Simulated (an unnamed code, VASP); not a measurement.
# Cross-check of AgF between VASP and the unnamed code

Aim: how closely do two programs agree when they are given the same cell, functional and k mesh? The cell is generated by rule, not measured, and may not be a known phase. The cell is taken from a series of runs on this material, whose earlier steps may have relaxed or scaled it; both programs get it as it stands.

Main program and level: unnamed code; plane waves, with VASP 6.6.1 beside it; zone-centre phonons at PBEsol.

The structure was built from a prototype and need not be the compound's stable phase.

**1. The structure**

It takes space group Cmcm (No. 63, orthorhombic). Conventional cell: a = 4.698 Å, b = 4.967 Å, c = 4.823 Å, α = 90.00°, β = 90.00°, γ = 90.00°. Nearest to Ag lie 6 F at 2.35 to 2.53 Å. Nearest to F lie 6 Ag at 2.35 to 2.53 Å. Farther neighbours and most contacts between anions are not listed.

Coordinates:

```
Ag F
1.0
     2.34905   -2.48367    0.00000
     2.34905    2.48367    0.00000
     0.00000    0.00000    4.82254
Ag F
2 2
Direct
  0.67308 0.32692 0.75000
  0.32692 0.67308 0.25000
  0.17003 0.82997 0.75000
  0.82997 0.17003 0.25000
```

**2. VASP: zone-centre phonons, PBEsol**

Second derivatives magnify differences that forces hide, and they need a tight electronic threshold.

Lines of VASP's logs that name or quote its potential files are left out.

Contents of INCAR:

```
SYSTEM = AgF
PREC = Accurate
ENCUT = 600
EDIFF = 1E-08
NELM = 120
ISMEAR = 1
SIGMA = 0.15
LREAL = .FALSE.
ALGO = Normal
GGA = PS
NBANDS = 24
LASPH = .TRUE.
LORBIT = 11
LWAVE = .FALSE.
LCHARG = .FALSE.
ISIF = 2
IBRION = 8
GGA_COMPAT = .FALSE.
KPAR = 2
```

Contents of POSCAR:

```
AgF
1.0
    2.3490466672     -2.4836671540      0.0000000000
    2.3490466672      2.4836671540      0.0000000000
    0.0000000000      0.0000000000      4.8225385915
Ag F
2 2
Direct
    0.6730840184      0.3269159816      0.7500000000
    0.3269159816      0.6730840184      0.2500000000
    0.1700326416      0.8299673584      0.7500000000
    0.8299673584      0.1700326416      0.2500000000
```

Contents of KPOINTS:

```
Automatic mesh
0
Gamma
12 12 8
0 0 0
```

PAW data sets: Ag and F (PBE family, release 64).

The run is started by

```
$ mpirun -np 2 vasp_std
```

Numbers of over 12 decimals in the logs are rounded to 6 here.

Log:

```text
[banner, memory and clock lines left out]
running    2 mpi-ranks, on    1 nodes
 distrk:  each k-point on    1 cores,    2 groups
 distr:  one band on    1 cores,    1 groups

 POSCAR found type information on POSCAR AgF
 POSCAR found :  2 types and       4 ions
|                                                                             |
|               ----> ADVICE to this user running VASP <----                  |
|                                                                             |
|     You enforced a specific xc type in the INCAR file but a different       |
|     [... a line on the potential file left out ...]
|     I HOPE YOU KNOW WHAT YOU ARE DOING!                                     |
|                                                                             |

 LDA part: xc-table for (Slater+PW92), standard interpolation
 POSCAR, INCAR and KPOINTS ok, starting setup
 FFT: planning ... GRIDC
 FFT: planning ... GRID_SOFT
 FFT: planning ... GRID
 WAVECAR not read
 entering main loop
       N       E                     dE             d eps       ncg     rms          rms(c)
DAV:   1     0.279730768753E+03    0.27973E+03   -0.21720E+04 10320   0.167E+03
DAV:   2    -0.312930653450E+01   -0.28286E+03   -0.27028E+03 11696   0.375E+02
DAV:   3    -0.153783887953E+02   -0.12249E+02   -0.12184E+02 11656   0.829E+01
DAV:   4    -0.154433733304E+02   -0.64985E-01   -0.64980E-01 11672   0.623E+00
DAV:   5    -0.154437120850E+02   -0.33875E-03   -0.33875E-03 11928   0.451E-01    0.838E+00
DAV:   6    -0.140572713712E+02    0.13864E+01   -0.53456E+00 12216   0.248E+01    0.674E+00
DAV:   7    -0.139853555717E+02    0.71916E-01   -0.57523E-01 10336   0.876E+00    0.422E+00
DAV:   8    -0.139720195392E+02    0.13336E-01   -0.26782E-01 11080   0.454E+00    0.126E+00
DAV:   9    -0.139578082224E+02    0.14211E-01   -0.31228E-02 12736   0.207E+00    0.294E-01
DAV:  10    -0.139578051640E+02    0.30584E-05   -0.58337E-03 10464   0.609E-01    0.801E-02
DAV:  11    -0.139578459209E+02   -0.40757E-04   -0.51811E-05 12104   0.723E-02    0.235E-02
DAV:  12    -0.139578414576E+02    0.44633E-05   -0.14751E-05 10992   0.361E-02    0.969E-03
DAV:  13    -0.139578413330E+02    0.12464E-06   -0.95627E-07 11712   0.826E-03    0.445E-03
DAV:  14    -0.139578411775E+02    0.15545E-06   -0.49756E-07 11608   0.753E-03    0.551E-04
DAV:  15    -0.139578411657E+02    0.11847E-07   -0.37362E-08 10968   0.179E-03    0.257E-04
DAV:  16    -0.139578411696E+02   -0.38781E-08   -0.42744E-09  5824   0.892E-04
   1 F= -.13957841E+02 E0= -.13958310E+02  d E =0.140712E-02
 Linear response reoptimize wavefunctions to high precision
DAV:   1    -0.139578411694E+02    0.16189E-09   -0.11786E-09  5904   0.292E-04
DAV:   2    -0.139578411694E+02    0.27285E-11   -0.54925E-11  5680   0.554E-05
 Linear response DOF=           6
 Linear response progress:
  Degree of freedom:   1/  6
       N       E                     dE             d eps       ncg     rms          rms(c)
RMM:   1    -0.307257920933E+00   -0.30726E+00   -0.22377E-01 27954   0.315E+00
RMM:   2    -0.301669273253E+00    0.55886E-02   -0.43264E-03 26542   0.418E-01    0.520E-02
RMM:   3    -0.301393659735E+00    0.27561E-03   -0.99082E-05 28669   0.608E-02    0.276E-02
RMM:   4    -0.301165639950E+00    0.22802E-03   -0.18692E-05 28855   0.287E-02    0.516E-03
RMM:   5    -0.301143449591E+00    0.22190E-04   -0.65797E-07 29594   0.573E-03    0.309E-03
RMM:   6    -0.301142129037E+00    0.13206E-05   -0.14071E-07 29565   0.273E-03    0.121E-03
RMM:   7    -0.301147578589E+00   -0.54496E-05   -0.57431E-08 29197   0.152E-03    0.208E-04
RMM:   8    -0.301148889580E+00   -0.13110E-05   -0.10153E-08 29722   0.255E-04    0.677E-05
RMM:   9    -0.301149003045E+00   -0.11347E-06   -0.86501E-09 29860   0.760E-05    0.141E-05
RMM:  10    -0.301148814264E+00    0.18878E-06   -0.80390E-09 29431   0.232E-05    0.433E-06
RMM:  11    -0.301148727959E+00    0.86305E-07   -0.86001E-09 28074   0.158E-05    0.994E-07
RMM:  12    -0.301148727425E+00    0.53411E-09   -0.10487E-08 16962   0.110E-05    0.582E-07
 first order change of Fermi-energy  -0.46447E-03
 force on displaced ion       1 direction 1 :  -4.153  -0.000   0.000
 Linear response progress:
  Degree of freedom:   2/  6
       N       E                     dE             d eps       ncg     rms          rms(c)
RMM:   1    -0.305755754789E+00   -0.30576E+00   -0.21675E-01 16142   0.313E+00
RMM:   2    -0.301538012842E+00    0.42177E-02   -0.33714E-03 15708   0.378E-01    0.528E-02
RMM:   3    -0.301248687506E+00    0.28933E-03   -0.91177E-05 16594   0.627E-02    0.315E-02
RMM:   4    -0.301127278505E+00    0.12141E-03   -0.15957E-05 17052   0.291E-02    0.230E-02
RMM:   5    -0.300986736079E+00    0.14054E-03   -0.39390E-06 16894   0.160E-02    0.591E-03
RMM:   6    -0.300946621203E+00    0.40115E-04   -0.62093E-07 17088   0.550E-03    0.214E-03
RMM:   7    -0.300943908720E+00    0.27125E-05    0.53961E-08 17114   0.149E-03    0.902E-04
RMM:   8    -0.300946163919E+00   -0.22552E-05    0.53372E-08 16969   0.844E-04    0.153E-04
RMM:   9    -0.300946077364E+00    0.86554E-07   -0.11901E-08 17258   0.153E-04    0.703E-05
RMM:  10    -0.300945969725E+00    0.10764E-06    0.35373E-10 17170   0.719E-05    0.215E-05
RMM:  11    -0.300945889195E+00    0.80530E-07   -0.29040E-09 17180   0.416E-05    0.711E-06
RMM:  12    -0.300945821543E+00    0.67652E-07   -0.44913E-09 16530   0.196E-05    0.685E-07
RMM:  13    -0.300945820456E+00    0.10867E-08   -0.91060E-09 10386   0.146E-05    0.310E-07
 first order change of Fermi-energy  -0.13810E+00
 force on displaced ion       1 direction 2 :   0.000  -2.457   0.000
 Linear response progress:
  Degree of freedom:   3/  6
       N       E                     dE             d eps       ncg     rms          rms(c)
RMM:   1    -0.315680399879E+00   -0.31568E+00   -0.21857E-01 24687   0.312E+00
RMM:   2    -0.311160614452E+00    0.45198E-02   -0.34927E-03 23425   0.378E-01    0.473E-02
RMM:   3    -0.310964419916E+00    0.19619E-03   -0.80131E-05 24480   0.543E-02    0.260E-02
RMM:   4    -0.310816500976E+00    0.14792E-03   -0.10030E-05 25168   0.209E-02    0.529E-03
RMM:   5    -0.310796553663E+00    0.19947E-04   -0.67350E-07 25370   0.559E-03    0.286E-03
RMM:   6    -0.310794921614E+00    0.16320E-05   -0.58425E-08 25374   0.251E-03    0.118E-03
RMM:   7    -0.310798650946E+00   -0.37293E-05   -0.54562E-08 25112   0.137E-03    0.208E-04
RMM:   8    -0.310799233928E+00   -0.58298E-06   -0.72450E-09 25580   0.227E-04    0.862E-05
RMM:   9    -0.310799439488E+00   -0.20556E-06   -0.25327E-09 25733   0.940E-05    0.241E-05
RMM:  10    -0.310799371868E+00    0.67621E-07   -0.46185E-09 25237   0.455E-05    0.900E-06
RMM:  11    -0.310799298326E+00    0.73542E-07   -0.98647E-09 25439   0.245E-05    0.301E-06
RMM:  12    -0.310799280953E+00    0.17373E-07   -0.23576E-08 22014   0.185E-05    0.536E-07
RMM:  13    -0.310799278539E+00    0.24141E-08   -0.76763E-09 10528   0.158E-05    0.188E-07
 first order change of Fermi-energy   0.17194E-03
 force on displaced ion       1 direction 3 :   0.000  -0.003  -2.218
 Linear response progress:
  Degree of freedom:   4/  6
       N       E                     dE             d eps       ncg     rms          rms(c)
RMM:   1    -0.531940940373E+00   -0.53194E+00    0.81691E-01 34133   0.435E+00
RMM:   2    -0.529716881943E+00    0.22241E-02   -0.49648E-03 26980   0.523E-01    0.665E-02
RMM:   3    -0.530485779687E+00   -0.76890E-03   -0.19791E-04 26158   0.898E-02    0.373E-02
RMM:   4    -0.531325608027E+00   -0.83983E-03   -0.80759E-05 25550   0.560E-02    0.842E-03
RMM:   5    -0.531394432941E+00   -0.68825E-04   -0.24949E-06 28795   0.114E-02    0.168E-03
RMM:   6    -0.531350522769E+00    0.43910E-04   -0.26414E-07 26720   0.299E-03    0.607E-04
RMM:   7    -0.531346460767E+00    0.40620E-05   -0.11368E-08 29372   0.699E-04    0.357E-04
RMM:   8    -0.531345053395E+00    0.14074E-05    0.92853E-10 29483   0.349E-04    0.598E-05
RMM:   9    -0.531344687600E+00    0.36579E-06   -0.18543E-09 29576   0.727E-05    0.252E-05
RMM:  10    -0.531344251046E+00    0.43655E-06    0.29525E-10 28266   0.392E-05    0.729E-06
RMM:  11    -0.531344248989E+00    0.20575E-08   -0.10067E-09 29207   0.222E-05    0.219E-06
 first order change of Fermi-energy   0.49560E-03
 force on displaced ion       3 direction 1 :  -3.946   0.000   0.000
 Linear response progress:
  Degree of freedom:   5/  6
       N       E                     dE             d eps       ncg     rms          rms(c)
RMM:   1    -0.532121075871E+00   -0.53212E+00    0.79175E-01 20016   0.439E+00
RMM:   2    -0.530129254547E+00    0.19918E-02   -0.44231E-03 15845   0.493E-01    0.705E-02
RMM:   3    -0.530894110383E+00   -0.76486E-03   -0.15622E-04 15273   0.827E-02    0.394E-02
RMM:   4    -0.531561307831E+00   -0.66720E-03   -0.53879E-05 15390   0.504E-02    0.248E-02
RMM:   5    -0.531779557371E+00   -0.21825E-03   -0.10669E-05 16104   0.228E-02    0.708E-03
RMM:   6    -0.531831472554E+00   -0.51915E-04   -0.80433E-07 16875   0.703E-03    0.314E-03
RMM:   7    -0.531822175408E+00    0.92971E-05   -0.34292E-07 16462   0.282E-03    0.869E-04
RMM:   8    -0.531809581577E+00    0.12594E-04    0.13742E-08 15811   0.102E-03    0.251E-04
RMM:   9    -0.531809270413E+00    0.31116E-06   -0.11028E-08 16793   0.258E-04    0.103E-04
RMM:  10    -0.531808366812E+00    0.90360E-06    0.39864E-09 17013   0.136E-04    0.184E-05
RMM:  11    -0.531808049521E+00    0.31729E-06   -0.39002E-09 15966   0.343E-05    0.750E-06
RMM:  12    -0.531808071234E+00   -0.21713E-07   -0.40375E-09 17054   0.254E-05    0.120E-06
RMM:  13    -0.531808073995E+00   -0.27609E-08   -0.96717E-09 12291   0.144E-05    0.724E-07
 first order change of Fermi-energy  -0.16016E+00
 force on displaced ion       3 direction 2 :   0.000  -2.354   0.000
 Linear response progress:
  Degree of freedom:   6/  6
       N       E                     dE             d eps       ncg     rms          rms(c)
RMM:   1    -0.544695758128E+00   -0.54470E+00    0.77772E-01 29570   0.445E+00
RMM:   2    -0.542437128430E+00    0.22586E-02   -0.42979E-03 23654   0.487E-01    0.716E-02
RMM:   3    -0.543189003419E+00   -0.75187E-03   -0.14587E-04 22521   0.743E-02    0.417E-02
RMM:   4    -0.544057392644E+00   -0.86839E-03   -0.58200E-05 21622   0.482E-02    0.912E-03
RMM:   5    -0.544168221558E+00   -0.11083E-03   -0.29574E-06 25163   0.120E-02    0.432E-03
RMM:   6    -0.544172703659E+00   -0.44821E-05   -0.40125E-07 25220   0.433E-03    0.124E-03
RMM:   7    -0.544150763823E+00    0.21940E-04   -0.63493E-08 23666   0.134E-03    0.391E-04
RMM:   8    -0.544150621243E+00    0.14258E-06   -0.74291E-09 24774   0.488E-04    0.786E-05
RMM:   9    -0.544151688601E+00   -0.10674E-05   -0.19068E-09 23631   0.129E-04    0.421E-05
RMM:  10    -0.544151741903E+00   -0.53301E-07   -0.20550E-09 24846   0.772E-05    0.548E-06
RMM:  11    -0.544151712186E+00    0.29716E-07   -0.27117E-09 25754   0.180E-05    0.309E-06
RMM:  12    -0.544151665880E+00    0.46306E-07   -0.27473E-09 23788   0.149E-05    0.564E-07
RMM:  13    -0.544151668006E+00   -0.21264E-08   -0.23003E-09 12703   0.108E-05    0.247E-07
 first order change of Fermi-energy  -0.32623E-03
 force on displaced ion       3 direction 3 :   0.000  -0.003  -1.840
 Linear response finished
```

(Part 1 of 2 ends here.)

[Lines on the potential files, build, host, timing and source positions are cut from VASP's logs without a mark.]

[Logs are printed without paths, hosts, clocks, repeated set-up lines and the standing remarks that a program may print on its own settings, such as how far it seeks lower states.]

[Hosts, paths, dates, database ids (printed as entryN), source tags and the programs' standing remarks are cut or masked in the printed files.]
